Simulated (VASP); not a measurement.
Input:

```xyz
3
Lattice="4.2086 0.0000 0.0000 -2.1043 3.6448 0.0000 0.0000 0.0000 7.5705" Properties=species:S:1:pos:R:3 pbc="T T T"
Mg     0.0000     0.0000     0.0000
I      0.0000     2.4299     1.8321
I      2.1043     1.2149     5.7384
```

These are PBE GGA, VASP's PBE PAW potentials (set 64) (plane waves; VASP) values and carry that method's errors. Run with PREC = Normal, EDIFF = 1E-5, 400 eV cut-off, 8×8×4 Γ-centred mesh, Gaussian smearing of 0.050 eV, potentials Mg I.

Without a dispersion term in the relaxation, distances and binding between the weakly bound layers, chains or molecules are unreliable, and so is what depends on them.

Problem. The ions are relaxed. Give the cell that the relaxation ends in.

Solution. 
```xyz
3
Lattice="4.2086 0.0000 0.0000 -2.1043 3.6448 0.0000 0.0000 0.0000 7.5705" Properties=species:S:1:pos:R:3 pbc="T T T"
Mg     4.2086     0.0000     0.0000
I      0.0000     2.4299     1.6666
I      2.1043     1.2149     5.9038
```
Space group P-3m1 (164), at a tolerance of 0.03 Å.

Problem. How much energy does the relaxation gain?

Solution. The energy (σ→0) changes by -39.4 meV/atom, in 4 ionic steps.

The compound is MgI2 in the 1T layered structure. This run relaxes the ions in a fixed cell. Symmetry was kept, so distortions that lower it aren't found.
